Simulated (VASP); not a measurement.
**GaSb2: structure and properties in VASP**

Wanted: the relaxed cell of GaSb2 and its properties. The steps: rough relaxation of the start cell, full relaxation (BEEF-vdW), second relaxation, density, ELF and potential (BEEF-vdW), bands along the symmetry lines (BEEF-vdW), density of states (BEEF-vdW), field gradients at the nuclei (BEEF-vdW) and self-consistent run (BEEF-vdW) with a changed input. The cell is invented: other elements were put on sites of a known structure type. It may not be a known or stable phase. The atoms of the start are displaced at random from the sites of a P6/mmm cell.

Calculated with VASP 6.6.1; BEEF-vdW; plane waves and PAW (Ga_d, Sb); invented cell.

Report form: the programs' logs are mostly left out.

### 1. Starting point

Before any relaxation, the start is as follows. It takes space group Cm (No. 8, monoclinic). That holds within 0.01 Å; VASP, at its tighter tolerance, finds 1 operation. Conventional cell: a = 7.121 Å, b = 4.111 Å, c = 4.557 Å, α = 90.00°, β = 90.00°, γ = 90.00°. Nearest to Ga lie 12 Sb at 3.25 to 3.32 Å. Nearest to Sb lie 3 Sb at 2.37 to 2.38 Å and 6 Ga at 3.25 to 3.32 Å. Nearest to Sb lie 3 Sb at 2.37 to 2.38 Å and 6 Ga at 3.27 to 3.32 Å. Farther neighbours are not listed. That group holds within 0.01 Å; judged at 0.001 Å it is P1 (No. 1).

### 2. Rough relaxation of the start cell

The start is only an estimate, so a cheap relaxation brings it near a minimum before any careful run. BEEF-vdW is fitted to surface and molecular data. LUSE_VDW switches on a nonlocal correlation term for dispersion.

Contents of INCAR:

```
SYSTEM = GaSb2
PREC = Normal
ENCUT = 400
EDIFF = 1E-05
NELM = 60
ISMEAR = -1
SIGMA = 0.05
LREAL = .FALSE.
ALGO = Fast
GGA = BF
LUSE_VDW = .TRUE.
ZAB_VDW = -1.8867
LASPH = .TRUE.
NBANDS = 17
LORBIT = 11
LWAVE = .FALSE.
LCHARG = .FALSE.
IBRION = 2
NSW = 40
ISIF = 3
EDIFFG = -0.04
```

Contents of POSCAR:

```
GaSb2
1.0
    4.1113697900      0.0000000000      0.0000000000
   -2.0556849000      3.5605506800      0.0000000000
    0.0000000000      0.0000000000      4.5565498600
Ga Sb
1 2
Direct
    0.0009470000     -0.0026050000      0.0053390000
    0.3310750000      0.6652500000      0.4976210000
    0.6637510000      0.3336100000      0.5008040000
```

Contents of KPOINTS:

```
Automatic mesh
0
Gamma
5 5 4
0 0 0
```

PAW data sets: Ga_d and Sb (PBE family, release 64).

Command:

```console
> mpirun -np 1 vasp_std
```

Elapsed: 9 min, on 1 MPI rank of AMD EPYC 7R43, shared host; peak memory 0.24 GiB.

This run has no spin polarisation. Its electron count is odd, so without a moment it is a metal by construction. The k-mesh is coarse for a metal. This relaxation is a rough one on cheap settings, only to bring the start near its minimum. The PAW data sets were made with PBE, which is usual practice but a small mismatch for other functionals. After so large a change of volume the plane waves of the start cell no longer fit, so the final stress carries a basis-set error.

The steps of the relaxation:

```
step  energy less that of the first step (eV)  largest force (eV/Å)  pressure (GPa)  volume (Å³)
   1                                   0.0000                0.3740           49.29        66.70
   2                                  -3.1961                0.0825          -11.48       150.93
   3                                  -5.5537                0.0322           -1.96       106.66
   4                                  -5.5571                0.0376           -0.68       105.10
   5                                  -5.5869                0.0267           -0.68       103.16
   6                                  -5.6589                0.0172           -0.63        97.27
   7                                  -5.9081                0.0915            0.06        85.15
   8                                  -2.9664                0.4061           36.02        59.52
   9                                  -5.9826                0.1057            0.37        82.83
  10                                  -5.9706                0.1283            4.16        74.08
  11                                  -6.0394                0.0986            1.86        78.95
  12                                  -6.0418                0.1059            2.01        78.13
  13                                  -6.0588                0.0867            1.36        78.38
  14                                  -6.0596                0.0911            1.45        78.34
  15                                  -6.0685                0.0689            0.63        79.60
  16                                  -6.0710                0.0598            0.11        80.49
  17                                  -6.0711                0.0580           -0.12        80.74
  18                                  -6.0711                0.0618            0.11        80.66
  19                                  -6.0713                0.0494            0.03        80.66
  20                                  -6.0717                0.0229            0.02        80.67
```

```
     cell as run  before   after   change
           a (Å)   4.111   5.307  +29.1 %
           b (Å)   4.111   5.306  +29.1 %
           c (Å)   4.557   3.311  -27.3 %
           α (°)   90.00   89.87   -0.1 %
           β (°)   90.00   90.09   +0.1 %
           γ (°)  120.00  120.07   +0.1 %
volume (Å³/atom)   22.23   26.89  +20.9 %
```

Final coordinates:

```xyz
3
Lattice="5.3068 -0.0029 -0.0036 -2.6559 4.5933 0.0051 -0.0029 0.0033 3.3105" Properties=species:S:1:pos:R:3 pbc="T T T"
Ga    0.0126   -0.0112    0.0088
Sb   -0.0111    3.0555    1.6519
Sb    2.6340    1.5323    1.6638
```

Numbers from this step:

| Item | Value |
| --- | --- |
| electrons | 23 |
| bands | 17 |
| irreducible k-points | 51 |
| symmetry operations | 1 |
| free energy (TOTEN) | -3.170 eV |
| energy at zero smearing | -3.160 eV |
| Fermi energy | 6.398 eV |
| pressure | 0.02340 GPa |
| metallic, judged on the points sampled | yes |
| SCF cycles over all ionic steps | 159 |

It ends with a largest force of 0.023 eV/Å and a pressure of 0.02 GPa.

### 3. Full relaxation (BEEF-vdW)

Properties are meant for the cell that this level of theory prefers, so cell and atoms are relaxed first (ISIF = 3) until forces and stress are small; EDIFFG sets the threshold.

Contents of INCAR:

```
SYSTEM = GaSb2
PREC = Accurate
ENCUT = 400
EDIFF = 1E-06
NELM = 100
ISMEAR = -1
SIGMA = 0.05
LREAL = .FALSE.
ALGO = Normal
GGA = BF
LUSE_VDW = .TRUE.
ZAB_VDW = -1.8867
LASPH = .TRUE.
NBANDS = 17
LORBIT = 11
LWAVE = .FALSE.
LCHARG = .FALSE.
IBRION = 2
NSW = 60
ISIF = 3
EDIFFG = -0.01
```

Contents of POSCAR:

```
GaSb2
1.0
    5.3067965970     -0.0029038403     -0.0035549286
   -2.6559207302      4.5933347736      0.0051000560
   -0.0028617070      0.0032775844      3.3104987109
Ga Sb
1 2
Direct
    0.0011512423      0.9975641072      0.0026713632
    0.3310168894      0.6650460277      0.4983198279
    0.6636048684      0.3336448652      0.5027728090
```

Contents of KPOINTS:

```
Automatic mesh
0
Gamma
5 5 7
0 0 0
```

Command:

```console
> mpirun -np 1 vasp_std
```

Elapsed: 15 min, on 1 MPI rank; peak memory 0.41 GiB.

The steps of the relaxation:

```
step  energy less that of the first step (eV)  largest force (eV/Å)  pressure (GPa)  volume (Å³)
   1                                   0.0000                0.0576            1.10        80.67
   2                                  -0.1232                0.0325           -0.42        82.74
   3                                  -0.1362                0.0307           -0.82        83.51
   4                                  -0.1362                0.0308           -0.80        83.46
   5                                  -0.1412                0.0277           -0.06        81.76
   6                                  -0.1412                0.0282           -0.10        81.87
   7                                  -0.1415                0.0244            0.06        81.60
   8                                  -0.1415                0.0257           -0.01        81.62
   9                                  -0.1415                0.0244            0.02        81.61
  10                                  -0.1416                0.0220           -0.03        81.63
  11                                  -0.1417                0.0140           -0.03        81.69
  12                                  -0.1418                0.0060           -0.08        81.80
  13                                  -0.1418                0.0058            0.01        81.77
```

```
     cell as run  before   after  change
           a (Å)   5.307   5.490  +3.5 %
           b (Å)   5.306   5.488  +3.4 %
           c (Å)   3.311   3.135  -5.3 %
           β (°)   90.09   90.10  +0.0 %
           γ (°)  120.07  120.03  -0.0 %
volume (Å³/atom)   26.89   27.26  +1.4 %
```

The atoms that moved most (Å, as changes of fractional coordinates times the final cell):

```
atom      dx      dy      dz  length
 Ga1  -0.015   0.005   0.001   0.016
 Sb3   0.012  -0.007  -0.003   0.015
```

The relaxed structure:

```xyz
3
Lattice="5.4902 -0.0009 -0.0040 -2.7458 4.7517 0.0052 -0.0033 0.0034 3.1347" Properties=species:S:1:pos:R:3 pbc="T T T"
Ga   -2.7483    4.7448    0.0146
Sb   -0.0075    3.1638    1.5659
Sb    2.7380    1.5795    1.5723
```

Numbers from this step:

| Property | Result |
| --- | --- |
| irreducible k-points | 88 |
| free energy (TOTEN) | -3.331 eV |
| energy at zero smearing | -3.323 eV |
| Fermi energy | 6.303 eV |
| pressure | 0.009236 GPa |
| SCF cycles over all ionic steps | 75 |

It ends with a largest force of 0.006 eV/Å and a pressure of 0.01 GPa.

### 4. Second relaxation

The basis stayed that of the start cell while the cell moved. A rerun from the cell reached resets it; the error of the finite cutoff stays.

INCAR is that of step 3.

Contents of POSCAR:

```
GaSb2
1.0
    4.7544320500     -2.7432402800      0.0000000000
    4.7544320500      2.7432402800      0.0000000000
   -0.0075596800      0.0000000000      3.1347265700
Ga Sb
1 2
Direct
    0.9988288120      0.9988288120      0.0030234800
    0.3318201460      0.3318201460      0.4988508710
    0.6651687300      0.6651687300      0.5018896490
```

KPOINTS is that of step 3.

The cell reached was symmetrised within 0.01 Å before this step, which raises the operations from 1 to 2, which the run then keeps.

Command:

```console
> mpirun -np 1 vasp_std
```

Elapsed: 2 min, on 1 MPI rank; peak memory 0.35 GiB.

The run keeps the 2 symmetry operations of its start, so it cannot find a distortion of lower symmetry.

Relaxation path:

```
step  energy less that of the first step (eV)  largest force (eV/Å)  pressure (GPa)  volume (Å³)
   1                                   0.0000                0.0053           -0.08        81.77
   2                                   0.0000                0.0041            0.02        81.62
```

```
     cell as run  before  after  change
           a (Å)   5.489  5.487  -0.0 %
           b (Å)   5.489  5.487  -0.0 %
           c (Å)   3.135  3.131  -0.1 %
volume (Å³/atom)   27.26  27.21  -0.2 %
```

Final coordinates:

```cif
data_structure
_symmetry_space_group_name_H-M 'P 1'
_symmetry_Int_Tables_number 1
_cell_length_a 5.4869
_cell_length_b 5.4869
_cell_length_c 3.1311
_cell_angle_alpha 90.122
_cell_angle_beta 90.122
_cell_angle_gamma 59.977
_cell_volume 81.62
loop_
_atom_site_label
_atom_site_type_symbol
_atom_site_fract_x
_atom_site_fract_y
_atom_site_fract_z
_atom_site_occupancy
Ga1 Ga 0.99880 0.99880 0.00302 1
Sb2 Sb 0.33184 0.33184 0.49890 1
Sb3 Sb 0.66517 0.66517 0.50185 1
```

Numbers from this step:

```yaml
irreducible_k_points: 54
symmetry_operations: 2
free_energy_toten: -3.333 eV
energy_at_zero_smearing: -3.325 eV
fermi_energy: 6.324 eV
pressure: 0.01670 GPa
scf_cycles_over_all_ionic_steps: 16
```

It ends with a largest force of 0.004 eV/Å and a pressure of 0.02 GPa.

### 5. Density, ELF and potential (BEEF-vdW)

A single point on the relaxed cell gives a clean self-consistent state, with density, ELF and potential written out.

INCAR, as its differences from that of step 4:

```diff
@@ -16,6 +16,5 @@
 LWAVE = .FALSE.
-LCHARG = .FALSE.
-IBRION = 2
-NSW = 60
-ISIF = 3
-EDIFFG = -0.01
+LCHARG = .TRUE.
+ISIF = 2
+LELF = .TRUE.
+LVHAR = .TRUE.
```

Contents of POSCAR:

```
GaSb2
1.0
    4.7523460363     -2.7425001202     -0.0001277877
    4.7523460363      2.7425001202     -0.0001277877
   -0.0076406175      0.0000000000      3.1310997771
Ga Sb
1 2
Direct
    0.9988045654      0.9988045654      0.0030211245
    0.3318426705      0.3318426705      0.4988964466
    0.6651704521      0.6651704521      0.5018464289
```

KPOINTS is that of step 4.

Command:

```console
> mpirun -np 1 vasp_std
```

Elapsed: 78 s, on 1 MPI rank; peak memory 0.34 GiB.

Numbers from this step:

```
SCF cycles : 11
pressure   : -0.008621 GPa
```

Valence electrons inside each PAW sphere by angular momentum. Sphere charges, by row:

```
atom  s (e)  p (e)  d (e)  tot (e)
 Ga1  1.167  0.354  9.936    11.46
 Sb2  1.241  1.087  0.035    2.363
 Sb3  1.241  1.087  0.035    2.363
```

Electrostatic potential energy in the ab plane of the cell as run, not the conventional one, at fractional z = 0.499, with atoms of Sb within 0.2 Å of it. With pseudopotentials it is smooth inside the atoms' cores, unlike the true potential.

Ten even steps from '_' (-91 eV) to '@' (3 eV), each cell a mean:
```
@@@@@@@@@@@@@@@@@@@@@@@@@@@@@@
@@@@@@@@@@@@@@%%%%%%@@@@@@@@@@
@@@@@@@@@@@@@@##====**%%@@@@@@
@@@@@@@@@@@@@@**..__..==%%@@@@
@@@@@@@@@@@@@@##::____..**@@@@
@@@@@@@@@@@@@@%%++..____==%%@@
@@@@%%%%%%@@@@@@%%++::..==%%@@
@@@@**====**%%@@@@%%##**##%%@@
@@@@**::__..==%%@@@@@@@@@@@@@@
@@@@##::____..**@@@@@@@@@@@@@@
@@@@%%++..____==%%@@@@@@@@@@@@
@@@@@@%%++::::==%%@@@@@@@@@@@@
@@@@@@@@%%##****%%@@@@@@@@@@@@
@@@@@@@@@@@@@@@@@@@@@@@@@@@@@@
@@@@@@@@@@@@@@@@@@@@@@@@@@@@@@
```
Columns run along a (5.5 Å; values clipped at the 3rd and 97th percentile), rows up along b (5.5 Å). Atoms in or near the plane, at fractional coordinates: Sb at (0.33, 0.33), Sb at (0.67, 0.67).

ELF in the ab plane of the cell as run, not the conventional one, at fractional z = 0.499, with atoms of Sb within 0.2 Å of it. It is the smooth field of the valence electrons, not physical close to the nuclei.

Ten even steps from '_' (0.16) to '@' (0.84), each cell a mean:
```
....______::++####**--..____..
....______--##@@@@@@##==..____
__________==%%@@@@@@@@%%++..__
__________--%%@@@@%%@@@@%%==..
....::....::**@@@@%%##@@@@##--
--++****++==++%%@@@@%%%%@@@@**
++##%%@@@@##****@@@@@@@@@@@@##
**%%@@@@@@@@%%****%%@@@@@@@@##
++%%@@@@%%@@@@%%**++**%%%%##++
--##@@@@%%##@@@@##==::--==--::
..==%%@@@@%%%%@@@@++..________
__..++%%@@@@@@@@@@**..________
____..++%%@@@@@@%%**::________
..____..==##%%%%##++..____....
....____..--++**++--..____....
```
Columns run along a (5.5 Å), rows up along b (5.5 Å). Atoms in or near the plane, at fractional coordinates: Sb at (0.33, 0.33), Sb at (0.67, 0.67).

Valence density in the ab plane of the cell as run, not the conventional one, at fractional z = 0.499, with atoms of Sb within 0.2 Å of it. It is the smooth field of the valence electrons, not physical close to the nuclei.

Ten even steps from '_' (-0.22 e/Å³) to '@' (0.37 e/Å³), each cell a mean:
```
++++++++++++**######**++++++++
++++++++++++##%%@@@@##**++++++
++++++==++++##@@@@@@@@%%**++++
++++++++++++##@@##==**@@%%**++
++++++++++++##@@##..__**@@##**
**************%%@@++..==@@@@##
####%%@@%%######@@@@####@@@@##
##%%@@@@@@@@@@####%%@@@@@@%%##
##%%@@##==**@@@@##**########**
**##@@##..__**@@##**++++++++++
++**%%@@++..==@@%%**++++++++++
==++**%%@@####@@@@**++++==++++
++++++**%%@@@@@@%%**++++++++++
++++++++**##%%%%##**++++++++++
++++++==++**######**++++++++++
```
Columns run along a (5.5 Å), rows up along b (5.5 Å). Atoms in or near the plane, at fractional coordinates: Sb at (0.33, 0.33), Sb at (0.67, 0.67).

In this run the pressure is -0.01 GPa, small enough to go on; single stress components reach 0.02 GPa.

### 6. Bands along the symmetry lines (BEEF-vdW)

Levels along the symmetry lines show where the bands peak and cross; KPOINTS_OPT computes them in the converged potential.

INCAR, as its differences from that of step 5:

```diff
@@ -13,8 +13,5 @@
 LASPH = .TRUE.
-NBANDS = 17
+NBANDS = 24
 LORBIT = 11
 LWAVE = .FALSE.
-LCHARG = .TRUE.
-ISIF = 2
-LELF = .TRUE.
-LVHAR = .TRUE.
+LCHARG = .FALSE.
```

POSCAR is that of step 5.

KPOINTS is that of step 5.

Contents of KPOINTS_OPT:

```
Line mode
16
Line-mode
Reciprocal
  0.00000000   0.00000000   0.00000000 GAMMA
  0.49853769   0.49853769  -0.60948257 Y

  0.49853769   0.49853769  -0.60948257 Y
 -0.00174763  -0.00174763  -0.71734159 F

 -0.00174763  -0.00174763  -0.71734159 F
  0.50000000   0.50000000  -0.50000000 L

  0.50000000   0.50000000  -0.50000000 L
  0.66736669   0.33263331  -0.50000000 I

  0.33263331  -0.33263331   0.50000000 I1
  0.00000000   0.00000000   0.50000000 Z

  0.00000000   0.00000000   0.50000000 Z
  0.99882300   0.99882300   0.49837644 H

  0.99882300   0.99882300   0.49837644 H
  1.00174763   1.00174763  -0.28265841 F1

  0.00117700  -0.99882300  -0.49837644 H1
  0.50146231  -0.49853769  -0.39051743 Y1

  0.50146231  -0.49853769  -0.39051743 Y1
  0.50000000  -0.50000000   0.00000000 X

  0.50000000  -0.50000000   0.00000000 X
  0.00000000   0.00000000   0.00000000 GAMMA

  0.00000000   0.00000000   0.00000000 GAMMA
  0.50000000   0.00000000  -0.50000000 N

  0.50000000   0.00000000   0.00000000 M
  0.00000000   0.00000000   0.00000000 GAMMA
```

Command:

```console
> mpirun -np 1 vasp_std
```

Elapsed: 3.7 min, on 1 MPI rank; peak memory 0.35 GiB.

Spin-orbit coupling is off here; it can split and shift levels that hold much weight on Sb by tenths of an eV or more. The path was typed for another setting of this lattice: F, F1, H, H1, X, Y and Y1 lie outside the first zone, so these labels don't mark the standard points and true extrema may be missed.

This step gave:

```
bands    : 24
pressure : 0.002816 GPa
```

Electronic bands along the path, in eV, zero at the Fermi level; # counts the bands kept in this run:

```
          point     #4     #5     #6     #7     #8    #9   #10   #11
              Γ  -3.61  -3.61  -2.14  -2.14   3.24  6.21  6.21  6.38
0.47 of the way  -3.18  -2.51  -1.63   0.23   0.31  1.15  2.30  4.18
              Y  -3.66  -2.77  -2.74  -0.88   1.78  2.13  2.25  3.35
0.47 of the way  -3.18  -2.86  -1.37  -0.81   0.98  1.02  2.14  3.39
              F  -2.62  -2.62  -2.14  -0.89  -0.89  0.86  3.19  4.94
0.47 of the way  -3.24  -2.45  -1.74  -1.09   0.46  1.06  2.05  2.94
              L  -4.47  -2.66  -2.28  -2.28   1.14  2.39  2.90  3.75
0.47 of the way  -4.37  -3.23  -3.09  -0.88   1.73  2.01  2.14  3.80
              I  -4.10  -3.95  -3.61   1.00   1.02  1.14  2.94  2.96
     jump to I1  -4.10  -3.95  -3.61   1.00   1.02  1.14  2.94  2.96
0.53 of the way  -2.86  -2.64  -2.52  -0.79  -0.40  1.79  2.42  2.71
              Z  -2.21  -1.71  -1.60  -1.60  -0.11  1.32  1.32  1.98
0.47 of the way  -4.31  -2.66  -2.27  -2.27   1.14  2.21  3.06  3.71
              H  -2.21  -1.71  -1.60  -1.60  -0.11  1.32  1.32  1.98
0.47 of the way  -3.37  -3.37  -1.85  -1.85   0.91  4.31  6.12  6.12
             F1  -2.62  -2.62  -2.14  -0.89  -0.89  0.86  3.19  4.94
     jump to H1  -2.21  -1.71  -1.60  -1.60  -0.11  1.32  1.32  1.98
0.47 of the way  -2.84  -2.44  -2.08  -1.36   0.02  1.42  2.37  2.44
             Y1  -3.66  -2.77  -2.74  -0.88   1.78  2.13  2.25  3.35
0.47 of the way  -4.10  -0.33  -0.05   0.86   1.25  2.17  2.81  3.67
              X  -4.73  -0.46   0.21   1.57   2.54  3.32  4.26  5.02
0.47 of the way  -2.77  -2.55  -0.22   2.27   3.17  4.18  4.30  5.05
              Γ  -3.61  -3.61  -2.14  -2.14   3.24  6.21  6.21  6.38
0.53 of the way  -3.40  -2.20  -1.40   0.47   0.47  1.45  2.52  4.26
              N  -4.47  -2.67  -2.29  -2.28   1.13  2.39  2.91  3.75
      jump to M  -4.73  -0.46   0.21   1.57   2.54  3.33  4.26  5.02
```

Of the projections kept (Ga, Sb), the largest for each band there, as a share of the weight inside these atoms' spheres; weight between the spheres isn't counted:

```
point       #4       #5       #6       #7       #8       #9      #10      #11
    Γ  Sb 0.98  Sb 0.98  Sb 0.55  Sb 0.55  Sb 0.89  Sb 0.56  Sb 0.56  Sb 1.00
    Y  Sb 0.93  Sb 0.92  Sb 0.88  Sb 0.51  Ga 0.71  Sb 0.55  Sb 0.87  Sb 0.99
    F  Sb 0.99  Sb 0.99  Sb 0.75  Sb 0.56  Sb 0.56  Sb 1.00  Ga 0.83  Ga 0.52
    L  Ga 0.76  Ga 0.50  Sb 0.57  Sb 0.97  Ga 0.81  Sb 0.62  Sb 0.99  Sb 1.00
    I  Sb 0.93  Ga 0.99  Sb 0.69  Sb 0.98  Sb 0.97  Ga 0.55  Ga 0.74  Ga 0.74
   I1  Sb 0.93  Ga 0.99  Sb 0.69  Sb 0.98  Sb 0.97  Ga 0.55  Ga 0.74  Ga 0.74
```

There is no gap at this level.

(Part 1 of 2 ends here.)

[Lines on the potential files, build, host, timing and source positions are cut from VASP's logs without a mark.]

[Logs are printed without paths, hosts, clocks, repeated set-up lines and the standing remarks that a program may print on its own settings, such as how far it seeks lower states.]

[Hosts, paths, dates, database ids (printed as entryN), source tags and the programs' standing remarks are cut or masked in the printed files.]

[A measured line is paired with the nearest computed mode of its activity, which favours agreement.]

[In band tables of VASP the shares of atoms and orbitals are scaled to a sum of 1 inside the atoms' spheres.]
